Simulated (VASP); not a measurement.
# AuS (Fm-3m) in VASP: notebook

Runs on AuS. Level: PBEsol. Tasks: single point.

Program: VASP 6.6.1. These are calculated values, not measurements. Logs are shortened: lines on timing, memory, paths and dates and some standing lists are left out, and cuts for length are marked.

## Step 1: The cell of the first run

The structure is cubic, space group Fm-3m (No. 225). The conventional cell has a = 5.211 Å, b = 5.211 Å, c = 5.211 Å, α = 90.00°, β = 90.00°, γ = 90.00°. Within 3.4 Å of Au (site symmetry m-3m) lie 6 S at 2.61 Å. Within 3.4 Å of S (site symmetry m-3m) lie 6 Au at 2.61 Å.

## Step 2: Single point, PBEsol (volume scaled by 1.020)

The input, INCAR:

```
PREC     = Accurate       # precision mode
ENCUT    = 520            # plane-wave cutoff, eV
EDIFF    = 1E-6           # SCF threshold, eV
ISMEAR   = 0              # smearing method
SIGMA    = 0.05           # smearing width, eV
LREAL    = False          # projectors in reciprocal space
LASPH    = True           # aspherical terms in the spheres
NELM     = 60             # most SCF steps
ALGO     = Normal         # electronic algorithm
ISIF     = 2              # what is computed and relaxed
LWAVE    = False          # write WAVECAR
LCHARG   = False          # write CHGCAR
GGA      = PS             # functional
NBANDS   = 16             # bands
```

The input, KPOINTS:

```
regular mesh
0
Gamma
  10 10 10
```

The input, POSCAR:

```
AuS
1.0
    0.0000000000      2.6057499520      2.6057499520
    2.6057499520      0.0000000000      2.6057499520
    2.6057499520      2.6057499520      0.0000000000
Au S
1 1
Direct
    0.5000000000      0.5000000000      0.5000000000
    0.0000000000      0.0000000000      0.0000000000
```

Potentials or basis: VASP PAW PBE potentials, release 64 (Au, S).

Command:

```bash
$ cat potpaw_PBE.64/Au/POTCAR potpaw_PBE.64/S/POTCAR > POTCAR
$ mpirun -np 1 vasp_std > vasp.out
```

OUTCAR:

```text
PREC = Accurate
   ENCUT = 520
   EDIFF = 1E-6
   ISMEAR = 0
   LREAL = False
   LASPH = True
   NELM = 60
   ISIF = 2
   GGA = PS

 ion  position               nearest neighbor table
   1  0.500  0.500  0.500-   2 2.61   2 2.61   2 2.61   2 2.61   2 2.61   2 2.61
   2  0.000  0.000  0.000-   1 2.61   1 2.61   1 2.61   1 2.61   1 2.61   1 2.61

  LATTYP: Found a face centered cubic cell.
 ALAT       =     5.2114999040

  Lattice vectors:

 A1 = (   0.0000000000,   2.6057499520,   2.6057499520)
 A2 = (   2.6057499520,   0.0000000000,   2.6057499520)
 A3 = (   2.6057499520,   2.6057499520,   0.0000000000)

Analysis of symmetry for initial positions (statically):
=====================================================================
 Subroutine PRICEL returns:
 Original cell was already a primitive cell.

 Routine SETGRP: Setting up the symmetry group for a
 face centered cubic supercell.

 Subroutine GETGRP returns: Found 48 space group operations
 (whereof 48 operations were pure point group operations)
 out of a pool of 48 trial point group operations.

The static configuration has the point symmetry O_h .

Analysis of symmetry for dynamics (positions and initial velocities):
=====================================================================
 Subroutine PRICEL returns:
 Original cell was already a primitive cell.

 Routine SETGRP: Setting up the symmetry group for a
 face centered cubic supercell.

 Subroutine GETGRP returns: Found 48 space group operations
 (whereof 48 operations were pure point group operations)
 out of a pool of 48 trial point group operations.

The dynamic configuration has the point symmetry O_h .

 Subroutine INISYM returns: Found 48 space group operations
 (whereof 48 operations are pure point group operations),
 and found     1 'primitive' translations

----------------------------------------------------------------------------------------

                                     Primitive cell

  volume of cell :      35.3857

  direct lattice vectors                    reciprocal lattice vectors
     0.000000000  2.605749952  2.605749952    -0.191883338  0.191883338  0.191883338
     2.605749952  0.000000000  2.605749952     0.191883338 -0.191883338  0.191883338
     2.605749952  2.605749952  0.000000000     0.191883338  0.191883338 -0.191883338

  length of vectors
     3.685086922  3.685086922  3.685086922     0.332351691  0.332351691  0.332351691

  position of ions in fractional coordinates (direct lattice)
     0.500000000  0.500000000  0.500000000
     0.000000000  0.000000000  0.000000000

  ion indices of the primitive-cell ions
   primitive index   ion index
                 1           1
                 2           2

----------------------------------------------------------------------------------------

 KPOINTS: regular mesh

Automatic generation of k-mesh.
 Grid dimensions read from file:
 generate k-points for:   10   10   10

 Generating k-lattice:

  Cartesian coordinates                     Fractional coordinates (reciprocal lattice)
    -0.019188334  0.019188334  0.019188334     0.100000000  0.000000000  0.000000000
     0.019188334 -0.019188334  0.019188334     0.000000000  0.100000000  0.000000000
     0.019188334  0.019188334 -0.019188334     0.000000000  0.000000000  0.100000000

  Length of vectors
     0.033235169  0.033235169  0.033235169

  Shift w.r.t. Gamma in fractional coordinates (k-lattice)
     0.000000000  0.000000000  0.000000000

 Subroutine IBZKPT returns following result:
 ===========================================

 Found     47 irreducible k-points:

 Following reciprocal coordinates:
            Coordinates               Weight
  0.000000  0.000000  0.000000      1.000000
  0.100000  0.000000  0.000000      8.000000
  0.200000  0.000000  0.000000      8.000000
  0.300000  0.000000  0.000000      8.000000
  0.400000  0.000000  0.000000      8.000000
  0.500000  0.000000  0.000000      4.000000
[... 16 lines left out ...]
  0.300000  0.300000  0.000000      6.000000
  0.400000  0.300000  0.000000     24.000000
 [... further k-points ...]
   k-points           NKPTS =     47   k-points in BZ     NKDIM =     47   number of bands    NBANDS=     16
   number of dos      NEDOS =    301   number of ions     NIONS =      2
   total plane-waves  NPLWV =  21952
   dimension x,y,z NGX =    28 NGY =   28 NGZ =   28
   dimension x,y,z NGXF=    56 NGYF=   56 NGZF=   56
   ions per type =               1   1
   NGX,Y,Z   is equivalent  to a cutoff of  12.63, 12.63, 12.63 a.u.
   NGXF,Y,Z  is equivalent  to a cutoff of  25.26, 25.26, 25.26 a.u.
 SYSTEM =  unknown system
   PREC   = accura    normal or accurate (medium, high low for compatibility)
   ISTART =      0    job   : 0-new  1-cont  2-samecut
   ICHARG =      2    charge: 1-file 2-atom 10-const
   ISPIN  =      1    spin polarized calculation?
   LNONCOLLINEAR =      F non collinear calculations
   LSORBIT =      F    spin-orbit coupling
   LASPH  =      T    aspherical Exc in radial PAW
   ENCUT  =  520.0 eV  38.22 Ry    6.18 a.u.   6.85  6.85  6.85*2*pi/ulx,y,z
   NELM   =     60;   NELMIN=  2; NELMDL= -5     # of ELM steps
   EDIFF  = 0.1E-05   stopping-criterion for ELM
   LREAL  =      F    real-space projection
   EDIFFG = 0.1E-04   stopping-criterion for IOM
   NSW    =      0    number of steps for IOM
   IBRION =     -1    ionic relax: 0-MD 1-quasi-New 2-CG
   NFREE  =      0    steps in history (QN), initial steepest desc. (CG)
   ISIF   =      2    stress and relaxation
   ISYM   =      2    0-nonsym 1-usesym 2-fastsym
   POTIM  = 0.5000    time-step for ionic-motion
   TEBEG  =    0.0;   TEEND  =   0.0 temperature during run
   PSTRESS=    0.0 pullay stress
   NELECT =      17.0000    total number of electrons
   NUPDOWN=      -1.0000    fix difference up-down
   EMIN   =  10.00;   EMAX   =-10.00  energy-range for DOS
   EFERMI =   0.00;   METHOD = LEGACY
   ISMEAR =     0;   SIGMA  =   0.05  broadening in eV -4-tet -1-fermi 0-gaus
   EFERMI_NEDOS =   21; number of points for ismear=-14 and -15
   IALGO  =     38    algorithm
   IMIX   =      4    mixing-type and parameters
     AMIX     =   0.40;   BMIX     =  1.00
     AMIX_MAG =   1.60;   BMIX_MAG =  1.00
  volume/ion in A,a.u.               =      17.69       119.40
  Fermi-wavevector in a.u.,A,eV,Ry     =   1.282178  2.422966 22.367720  1.643981
  Thomas-Fermi vector in A             =   2.414505
   LORBIT       =      0    0 simple, 1 ext, 2 COOP (PROOUT), +10 PAW based schemes
   GGA     = PS    functional components
   LHFCALC =     F    Hartree Fock is set to
   AEXX    =    0.0000 exact exchange contribution
   IVDW    =     0    specifies the selected vdW correction
   LEPSILON=     F    determine dielectric tensor
   LRPA    =     F    only Hartree local field effects (RPA)
 non-spin polarized calculation
 Gauss-broadening in eV      SIGMA  =   0.05
  energy-cutoff  :      520.00
  volume of cell :       35.39
 maximum number of plane-waves:       966
   NGX = 13   NGY = 13   NGZ = 13

 number of electron      17.0000000 magnetization

 Free energy of the ion-electron system (eV)
  ---------------------------------------------------
  ext. energy  EPLUGINS =         0.00000000
  ---------------------------------------------------
  free energy    TOTEN  =        -8.06438363 eV

  energy without entropy =       -8.06283450  energy(sigma->0) =       -8.06360906

 E-fermi :   7.4798     XC(G=0): -11.5758

 val. band max:        7.4228494830   @ k =   0.3000   0.2000   0.1000
 cond. band min:       7.4914885593   @ k =  -0.3000   0.3000   0.1000
 fundamental gap:      0.0686390763
 Fermi energy:         7.4797889327

 k-point     1 :       0.0000    0.0000    0.0000
  band No.  band energies     occupation
      1      -7.2332      2.00000
      2       3.1029      2.00000
      3       3.1029      2.00000
      4       3.1155      2.00000
      5       3.1155      2.00000
      6       3.1155      2.00000
[... 8 lines left out ...]
     15      20.9847      0.00000
     16      20.9847      0.00000

 k-point     2 :       0.1000    0.0000    0.0000
  band No.  band energies     occupation
      1      -7.1168      2.00000
      2       2.8256      2.00000
      3       2.8256      2.00000
      4       2.9340      2.00000
      5       3.1842      2.00000
      6       3.1842      2.00000
[... 8 lines left out ...]
     15      19.8066      0.00000
     16      19.8066      0.00000

 k-point     3 :       0.2000    0.0000    0.0000
  band No.  band energies     occupation
      1      -6.7862      2.00000
      2       2.1886      2.00000
      3       2.2988      2.00000
      4       2.2988      2.00000
      5       3.3754      2.00000
      6       3.3754      2.00000
[... 8 lines left out ...]
     15      19.3788      0.00000
     16      19.3788      0.00000

 k-point     4 :       0.3000    0.0000    0.0000
  band No.  band energies     occupation
      1      -6.3074      2.00000
      2       1.0594      2.00000
      3       1.8284      2.00000
      4       1.8284      2.00000
      5       3.6289      2.00000
      6       3.6289      2.00000
[... 8 lines left out ...]
     15      19.5651      0.00000
     16      19.6485      0.00000

 k-point     5 :       0.4000    0.0000    0.0000
  band No.  band energies     occupation
      1      -5.8297      2.00000
      2       0.1010      2.00000
      3       1.5217      2.00000
      4       1.5217      2.00000
      5       3.8501      2.00000
      6       3.8501      2.00000
[... 8 lines left out ...]
     15      19.8734      0.00000
     16      20.4603      0.00000

 k-point     6 :       0.5000    0.0000    0.0000
  band No.  band energies     occupation
      1      -5.6129      2.00000
      2      -0.2852      2.00000
      3       1.4162      2.00000
      4       1.4162      2.00000
      5       3.9391      2.00000
      6       3.9391      2.00000
[... 8 lines left out ...]
     15      20.0276      0.00000
     16      21.2955      0.00000
[... 267 lines left out ...]
 k-point    21 :      -0.3000    0.2000    0.0000
  band No.  band energies     occupation
      1      -5.8460      2.00000
      2       0.4437      2.00000
      3       1.5503      2.00000
      4       1.9899      2.00000
      5       3.7214      2.00000
      6       3.9436      2.00000
[... 8 lines left out ...]
     15      21.4002      0.00000
     16      22.7248      0.00000

 k-point    22 :      -0.2000    0.2000    0.0000
  band No.  band energies     occupation
      1      -6.2088      2.00000
      2       0.9126      2.00000
      3       1.6757      2.00000
      4       2.2933      2.00000
      5       3.5237      2.00000
      6       3.8076      2.00000
[... 8 lines left out ...]
     15      21.2360      0.00000
     16      22.4751      0.00000

 k-point    23 :       0.3000    0.3000    0.0000
  band No.  band energies     occupation
      1      -6.2413      2.00000
      2       0.9666      2.00000
      3       2.6480      2.00000
      4       3.2455      2.00000
      5       3.2455      2.00000
      6       3.3625      2.00000
[... 8 lines left out ...]
     15      22.7196      0.00000
     16      24.5030      0.00000

 k-point    24 :       0.4000    0.3000    0.0000
  band No.  band energies     occupation
      1      -6.0183      2.00000
      2       1.0181      2.00000
      3       2.4020      2.00000
      4       2.8109      2.00000
      5       3.3796      2.00000
      6       3.8391      2.00000
[... 8 lines left out ...]
     15      22.5487      0.00000
     16      23.6971      0.00000

 [... further k-points ...]

------------------------ aborting loop because EDIFF is reached ----------------------------------------

  FORCE on cell =-STRESS in cart. coord.  units (eV):
  Direction    XX          YY          ZZ          XY          YZ          ZX
  --------------------------------------------------------------------------------------
  -------------------------------------------------------------------------------------
  Total       -0.5581110     -0.5581110     -0.5581110     -0.0000000      0.0000000      0.0000000
  in kB      -25.2698665    -25.2698665    -25.2698665     -0.0000000      0.0000000      0.0000000
  external PRESSURE =     -25.2698665 kB  Pullay stress =       0.0000000 kB

 VOLUME and BASIS-vectors are now :
 -----------------------------------------------------------------------------
  energy-cutoff  :      520.00
  volume of cell :       35.39
      direct lattice vectors                 reciprocal lattice vectors
     0.000000000  2.605749952  2.605749952    -0.191883338  0.191883338  0.191883338
     2.605749952  0.000000000  2.605749952     0.191883338 -0.191883338  0.191883338
     2.605749952  2.605749952  0.000000000     0.191883338  0.191883338 -0.191883338

 POSITION                                       TOTAL-FORCE (eV/Angst)
 -----------------------------------------------------------------------------------
      2.60575      2.60575      2.60575         0.000000      0.000000      0.000000
      0.00000      0.00000      0.00000        -0.000000     -0.000000     -0.000000
 -----------------------------------------------------------------------------------
    total drift:                                0.000000      0.000000      0.000000

  FREE ENERGIE OF THE ION-ELECTRON SYSTEM (eV)
  ---------------------------------------------------
  free  energy   TOTEN  =        -8.0643836289 eV

  energy  without entropy=       -8.0628344969  energy(sigma->0) =       -8.06360906
```

Run time: 24 s. Hardware: 1 thread of AMD EPYC 7R13 (Zen 3), shared host; peak memory 0.14 GiB.

What came out:

```yaml
Free_energy: -8.0644 eV
Pressure: -2.5 GPa
```

Levels at points of the mesh, in eV from the Fermi level:
```
           k point  band 5  band 6  band 7  band 8  band 9  band 10  band 11  band 12  band 13  band 14
(0.00, 0.00, 0.00)   -4.36   -4.36   -1.78   -1.78   -1.78     0.80    10.56    10.68    10.68    10.68
(0.50, 0.00, 0.00)   -3.54   -3.54   -2.94    1.54    1.54     3.21     6.03     6.03     7.40    12.55
(0.50, 0.50, 0.00)   -3.28   -3.28   -3.27   -3.27   -2.54    -0.48     7.82    10.34    12.68    12.68
```

Caveat: the cell differs from its parent crystal (volume scaled by 1.020); the PAW data sets were made with another functional, which shifts forces and pressure a little; spin-orbit coupling is left out, which moves the levels of the heavy elements.

## Step 3: Single point, PBEsol

This run uses another cell than the first one, of 18.17 Å³/atom, 1.027 times its volume.

The input, INCAR:

```
SYSTEM = AuS
  PREC = Accurate
  ENCUT = 520
  EDIFF = 1E-7
  ISMEAR = 0
  SIGMA = 0.05
  LREAL = .FALSE.
  LASPH = .TRUE.
  NELM = 80
  ALGO = Normal
  ISIF = 2
  LWAVE = .FALSE.
  LCHARG = .FALSE.
  GGA = PS
  NBANDS = 16
```

The input, KPOINTS:

```
Automatic mesh
0
G
  10 10 10
  0 0 0
```

The input, POSCAR:

```
AuS
1.0
    0.0000000000      2.6290097261      2.6290097261
    2.6290097261      0.0000000000      2.6290097261
    2.6290097261      2.6290097261      0.0000000000
Au S
1 1
Direct
    0.5000000000      0.5000000000      0.5000000000
    0.0000000000      0.0000000000      0.0000000000
```

Potentials or basis: VASP PAW PBE potentials, release 64 (Au, S).

Command:

```bash
$ cat potpaw_PBE.64/Au/POTCAR potpaw_PBE.64/S/POTCAR > POTCAR
$ mpirun -np 1 vasp_std > vasp.out
```

Run time: 20 s. Hardware: 1 thread of AMD EPYC 7R13 (Zen 3), shared host; peak memory 0.14 GiB.

The run converged. Its results:

```yaml
Free_energy: -8.0414 eV
Pressure: -5.3 GPa
```

Levels at points of the mesh, in eV from the Fermi level:
```
           k point  band 5  band 6  band 7  band 8  band 9  band 10  band 11  band 12  band 13  band 14
(0.00, 0.00, 0.00)   -4.21   -4.21   -1.71   -1.71   -1.71     0.67    10.64    10.64    10.64    10.64
(0.50, 0.00, 0.00)   -3.44   -3.44   -2.86    1.46    1.46     3.27     6.08     6.08     7.15    12.54
(0.50, 0.50, 0.00)   -3.19   -3.19   -3.14   -3.14   -2.51    -0.47     7.79    10.18    12.48    12.48
```

Caveat: the PAW data sets were made with another functional, which shifts forces and pressure a little; spin-orbit coupling is left out, which moves the levels of the heavy elements.
